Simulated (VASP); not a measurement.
# Cs3MgF6: cell size against the level of theory, part 3 of 6

How much does the cell of Cs3MgF6 depend on the functional? The cell is invented: it takes the structure of a Materials Project entry for Cs2NaMgF6 (space group 225 there), with some of its atoms replaced by other elements, volume scaled by an estimate. It may not be a known or stable phase. LASPH is on for some levels and off for others; the table marks which.

VASP 6.6.1, plane waves and PAW; the level of theory is named at each step.

Still holding for the runs below: This run has no spin polarisation. Its electron count is odd, so without a moment it is a metal by construction. The k-mesh is coarse for a metal.

So far. Step 2 (Rough relaxation of the start cell): It ends with a largest force of 0.029 eV/Å and a pressure of 0.01 GPa. Step 3 (Second relaxation): It ends with a largest force of 0.038 eV/Å and a pressure of 0.10 GPa.

### 4. Relaxation with PBE

Level of this step: PBE; plane waves and PAW (Cs_sv, Mg, F); invented cell (VASP).

Properties are meant for the cell that this level of theory prefers, so cell and atoms are relaxed first (ISIF = 3) until forces and stress are small; EDIFFG sets the threshold.

Contents of INCAR:

```
SYSTEM = Cs3MgF6
PREC = Accurate
ENCUT = 560
EDIFF = 1E-06
NELM = 100
ISMEAR = -1
SIGMA = 0.05
LREAL = .FALSE.
ALGO = Normal
GGA = PE
NBANDS = 45
LORBIT = 11
LWAVE = .FALSE.
LCHARG = .FALSE.
KPAR = 4
IBRION = 2
NSW = 60
ISIF = 3
EDIFFG = -0.01
```

Contents of POSCAR:

```
Cs3MgF6
1.0
    0.0000000000      4.8117987871      4.8117987871
    4.8117987871      0.0000000000      4.8117987871
    4.8117987871      4.8117987871      0.0000000000
Cs Mg F
3 1 6
Direct
    0.0000000000      0.0000000000      0.0000000000
    0.2500000000      0.2500000000      0.2500000000
    0.7500000000      0.7500000000      0.7500000000
    0.5000000000      0.5000000000      0.5000000000
    0.2918141165      0.7081858835      0.7081858835
    0.2918141165      0.7081858835      0.2918141165
    0.7081858835      0.2918141165      0.7081858835
    0.7081858835      0.7081858835      0.2918141165
    0.2918141165      0.2918141165      0.7081858835
    0.7081858835      0.2918141165      0.2918141165
```

Contents of KPOINTS:

```
Automatic mesh
0
Gamma
4 4 4
0 0 0
```

Potentials, in the order of the species: Cs_sv, Mg and F (PBE family, release 64).

Launch:

```bash
> mpirun -np 4 vasp_std
```

The log of the run:

```text
[banner, memory and clock lines left out]
running    4 mpi-ranks, on    1 nodes
 distrk:  each k-point on    1 cores,    4 groups
 distr:  one band on    1 cores,    1 groups

 POSCAR found type information on POSCAR CsMgF
 POSCAR found :  3 types and      10 ions
 LDA part: xc-table for (Slater+PW92), standard interpolation
 POSCAR, INCAR and KPOINTS ok, starting setup
 FFT: planning ... GRIDC
 FFT: planning ... GRID_SOFT
 FFT: planning ... GRID
 WAVECAR not read
 entering main loop
       N       E                     dE             d eps       ncg     rms          rms(c)
DAV:   1     0.551977520582E+03    0.55198E+03   -0.36550E+04   720   0.149E+03
DAV:   2    -0.621271352204E+01   -0.55819E+03   -0.54955E+03   951   0.311E+02
DAV:   3    -0.462708606338E+02   -0.40058E+02   -0.39791E+02   808   0.906E+01
DAV:   4    -0.466654853790E+02   -0.39462E+00   -0.39393E+00   880   0.101E+01
DAV:   5    -0.466696597474E+02   -0.41744E-02   -0.41733E-02   844   0.987E-01    0.125E+01
DAV:   6    -0.416359983186E+02    0.50337E+01   -0.22256E+01   834   0.312E+01    0.405E+00
DAV:   7    -0.417864654874E+02   -0.15047E+00   -0.38282E+00   817   0.751E+00    0.312E+00
DAV:   8    -0.416974786289E+02    0.88987E-01   -0.48696E-01   844   0.396E+00    0.848E-01
DAV:   9    -0.416755980736E+02    0.21881E-01   -0.16068E-01   900   0.192E+00    0.350E-01
DAV:  10    -0.416783528754E+02   -0.27548E-02   -0.25672E-02   846   0.567E-01    0.229E-01
DAV:  11    -0.416795498219E+02   -0.11969E-02   -0.40658E-03   781   0.286E-01    0.557E-02
DAV:  12    -0.416796417485E+02   -0.91927E-04   -0.25282E-04   846   0.810E-02    0.379E-02
DAV:  13    -0.416796249206E+02    0.16828E-04   -0.15409E-04   831   0.497E-02    0.829E-03
DAV:  14    -0.416796329073E+02   -0.79867E-05   -0.54404E-05   848   0.250E-02    0.997E-03
DAV:  15    -0.416796306700E+02    0.22372E-05   -0.87362E-06   844   0.141E-02    0.184E-03
DAV:  16    -0.416796307062E+02   -0.36216E-07   -0.19640E-06   666   0.502E-03
   1 F= -.41679631E+02 E0= -.41610060E+02  d E =-.416796E+02
 curvature:   0.00 expect dE= 0.000E+00 dE for cont linesearch  0.000E+00
 trial: gam= 0.00000 g(F)=  0.466E-03 g(S)=  0.616E-03 ort = 0.000E+00 (trialstep = 0.100E+01)
 search vector abs. value=  0.108E-02
 bond charge predicted
       N       E                     dE             d eps       ncg     rms          rms(c)
DAV:   1    -0.416865149219E+02   -0.68843E-02   -0.29047E-01   730   0.294E+00    0.565E-01
DAV:   2    -0.416810379166E+02    0.54770E-02   -0.21955E-02   755   0.716E-01    0.116E-01
DAV:   3    -0.416806764149E+02    0.36150E-03   -0.85038E-04   782   0.123E-01    0.456E-02
DAV:   4    -0.416805837006E+02    0.92714E-04   -0.30700E-04   763   0.777E-02    0.191E-02
DAV:   5    -0.416805797851E+02    0.39155E-05   -0.39390E-05   844   0.313E-02    0.806E-03
DAV:   6    -0.416805772416E+02    0.25435E-05   -0.32597E-06   733   0.924E-03    0.292E-03
DAV:   7    -0.416805768294E+02    0.41213E-06   -0.68590E-07   413   0.415E-03
   2 F= -.41680577E+02 E0= -.41610897E+02  d E =-.946123E-03
[...]
3 F= -.41681587E+02 E0= -.41611752E+02  d E =-.195613E-02
[...]
4 F= -.41681655E+02 E0= -.41611784E+02  d E =-.202390E-02
 curvature:  -1.85 expect dE=-0.178E-03 dE for cont linesearch -0.480E-07
 trial: gam= 0.09401 g(F)=  0.533E-04 g(S)=  0.431E-04 ort =-0.530E-05 (trialstep = 0.154E+01)
 search vector abs. value=  0.105E-03
 bond charge predicted
       N       E                     dE             d eps       ncg     rms          rms(c)
DAV:   1    -0.416819902994E+02   -0.33539E-03   -0.84622E-02   720   0.158E+00    0.143E-01
DAV:   2    -0.416817660003E+02    0.22430E-03   -0.26242E-03   745   0.255E-01    0.332E-02
DAV:   3    -0.416817309072E+02    0.35093E-04   -0.79714E-05   847   0.428E-02    0.139E-02
DAV:   4    -0.416817212840E+02    0.96233E-05   -0.36645E-05   798   0.326E-02    0.659E-03
DAV:   5    -0.416817218560E+02   -0.57206E-06   -0.56723E-06   815   0.115E-02
   5 F= -.41681722E+02 E0= -.41611881E+02  d E =-.672486E-04
 trial-energy change:   -0.000067  1 .order   -0.000069   -0.000148    0.000011
 step:   1.4381(harm=  1.4381)  dis= 0.00120  next Energy=   -41.681724 (dE=-0.690E-04)
 reached required accuracy - stopping structural energy minimisation
```

Elapsed: 3.2 min, on 4 MPI ranks of Intel Xeon Platinum 8488C (Sapphire Rapids), shared host; peak memory 1.9 GiB; 13 min of CPU time.

Parts of OUTCAR (step 4):

```text
  LATTYP: Found a face centered cubic cell.
 ALAT       =     9.6235975742

The static configuration has the point symmetry O_h .

 Found      8 irreducible k-points:

   k-points           NKPTS =      8   k-points in BZ     NKDIM =      8   number of bands    NBANDS=     45

   dimension x,y,z NGX =    54 NGY =   54 NGZ =   54
   dimension x,y,z NGXF=   108 NGYF=  108 NGZF=  108

   ENCUT  =  560.0 eV  41.16 Ry    6.42 a.u.  13.13 13.13 13.13*2*pi/ulx,y,z

   NELECT =      71.0000    total number of electrons

 E-fermi :  -2.3377

 k-point     1 :       0.0000    0.0000    0.0000
  band No.  band energies     occupation
    ...
     32      -2.5506      1.97205
     33      -2.5506      1.97205
     34      -2.4016      1.56430
     35      -2.4016      1.56430
     36      -2.4016      1.56428
     37       3.9799      0.00000
     38       5.3049      0.00000
     39       5.3049      0.00000
     40       6.3656      0.00000
     41       6.3656      0.00000
    ...

 k-point     2 :       0.2500    0.0000    0.0000
  band No.  band energies     occupation
    ...
     32      -2.5760      1.98311
     33      -2.5760      1.98311
     34      -2.4235      1.69494
     35      -2.4073      1.60154
     36      -2.4073      1.60153
     37       4.5563      0.00000
     38       5.6512      0.00000
     39       5.6512      0.00000
     40       6.0692      0.00000
     41       6.2650      0.00000
    ...

  Total        0.0002968      0.0002968      0.0002968     -0.0000000      0.0000000      0.0000000
  in kB        0.0021125      0.0021125      0.0021125     -0.0000000      0.0000000      0.0000000
  external PRESSURE =       0.0021125 kB  Pullay stress =       0.0000000 kB

  energy-cutoff  :      560.00
  volume of cell :      225.13
      direct lattice vectors                 reciprocal lattice vectors
     0.000000000  4.828361865  4.828361865    -0.103554790  0.103554790  0.103554790
     4.828361865 -0.000000000  4.828361865     0.103554790 -0.103554790  0.103554790
     4.828361865  4.828361865 -0.000000000     0.103554790  0.103554790 -0.103554790

 POSITION                                       TOTAL-FORCE (eV/Angst)
 -----------------------------------------------------------------------------------
      0.00000      0.00000      0.00000         0.000000      0.000000     -0.000000
      2.41418      2.41418      2.41418         0.000000      0.000000      0.000000
      7.24254      7.24254      7.24254        -0.000000      0.000000     -0.000000
      4.82836      4.82836      4.82836        -0.000000      0.000000     -0.000000
      6.83024      4.82836      4.82836         0.001384      0.000000     -0.000000
      4.82836      2.82648      4.82836         0.000000     -0.001384      0.000000
      4.82836      6.83024      4.82836         0.000000      0.001384     -0.000000
      4.82836      4.82836      6.83024         0.000000      0.000000      0.001384
      4.82836      4.82836      2.82648         0.000000      0.000000     -0.001384
      2.82648      4.82836      4.82836        -0.001384      0.000000      0.000000
 -----------------------------------------------------------------------------------
    total drift:                                0.000000      0.000000     -0.000000

  FREE ENERGIE OF THE ION-ELECTRON SYSTEM (eV)
  ---------------------------------------------------
  free  energy   TOTEN  =       -41.6817218560 eV

  energy  without entropy=      -41.5420399335  energy(sigma->0) =      -41.61188089

 total charge
# of ion       s       p       d       tot
------------------------------------------
    1        1.838   4.715   0.047   6.599
    2        1.830   4.716   0.014   6.559
    3        1.830   4.716   0.014   6.559
    4        0.127   0.157   0.076   0.360
    5        1.734   4.314   0.000   6.048
    6        1.734   4.314   0.000   6.048
    7        1.734   4.314   0.000   6.048
    8        1.734   4.314   0.000   6.048
    9        1.734   4.314   0.000   6.048
   10        1.734   4.314   0.000   6.048
--------------------------------------------------
tot         16.029  40.185   0.150  56.364

[... 3 parts as in an earlier step ...]

[... 6 further parts left out ...]
```

CONTCAR:

```
Cs3MgF6
   1.00000000000000
     0.0000000000000000    4.8283618648437754    4.8283618648437754
     4.8283618648437754   -0.0000000000000000    4.8283618648437754
     4.8283618648437754    4.8283618648437754   -0.0000000000000000
  Cs              Mg              F
     3     1     6
Direct
     0.0000000000000000    0.0000000000000000    0.0000000000000000
     0.2500000000000000    0.2500000000000000    0.2500000000000000
     0.7500000000000000    0.7500000000000000    0.7500000000000000
     0.5000000000000000    0.5000000000000000    0.5000000000000000
     0.2926958000381788    0.7073041999618213    0.7073041999618213
     0.2926958000381788    0.7073041999618213    0.2926958000381788
     0.7073041999618213    0.2926958000381788    0.7073041999618213
     0.7073041999618213    0.7073041999618213    0.2926958000381788
     0.2926958000381788    0.2926958000381788    0.7073041999618213
     0.7073041999618213    0.2926958000381788    0.2926958000381788
```

The steps of the relaxation:

```
step  energy less that of the first step (eV)  largest force (eV/Å)  pressure (GPa)  volume (Å³)
   1                                   0.0000                0.0401            0.15       222.82
   2                                  -0.0009                0.0328            0.10       223.49
   3                                  -0.0020                0.0184            0.00       224.84
   4                                  -0.0020                0.0136           -0.04       225.30
   5                                  -0.0021                0.0014            0.00       225.13
```

```
conventional cell, symmetrised  before  after  change
                         a (Å)   9.624  9.657  +0.3 %
                         b (Å)   9.624  9.657  +0.3 %
                         c (Å)   9.624  9.657  +0.3 %
              volume (Å³/atom)   22.28  22.51  +1.0 %
```

Final coordinates:

```
Cs Mg F
1.0
     0.00000    4.82836    4.82836
     4.82836    0.00000    4.82836
     4.82836    4.82836    0.00000
Cs Mg F
3 1 6
Direct
  0.00000 0.00000 0.00000
  0.25000 0.25000 0.25000
  0.75000 0.75000 0.75000
  0.50000 0.50000 0.50000
  0.29270 0.70730 0.70730
  0.29270 0.70730 0.29270
  0.70730 0.29270 0.70730
  0.70730 0.70730 0.29270
  0.29270 0.29270 0.70730
  0.70730 0.29270 0.29270
```

This step gave:

```yaml
irreducible_k_points: 8
fermi_energy: -2.338 eV
pressure: 2.11e-4 GPa
scf_cycles_over_all_ionic_steps: 42
```

It ends with a largest force of 0.001 eV/Å and a pressure of 0.00 GPa. The conventional cell has a = 9.657 Å.

[end of part 3 of 6]

[Lines on the potential files, build, host, timing and source positions are cut from VASP's logs without a mark.]

[Logs are printed without paths, hosts, clocks, repeated set-up lines and the standing remarks that a program may print on its own settings, such as how far it seeks lower states.]

[Hosts, paths, dates, database ids (printed as entryN), source tags and the programs' standing remarks are cut or masked in the printed files.]

[A measured line is paired with the nearest computed mode of its activity, which favours agreement.]

[In band tables of VASP the shares of atoms and orbitals are scaled to a sum of 1 inside the atoms' spheres.]
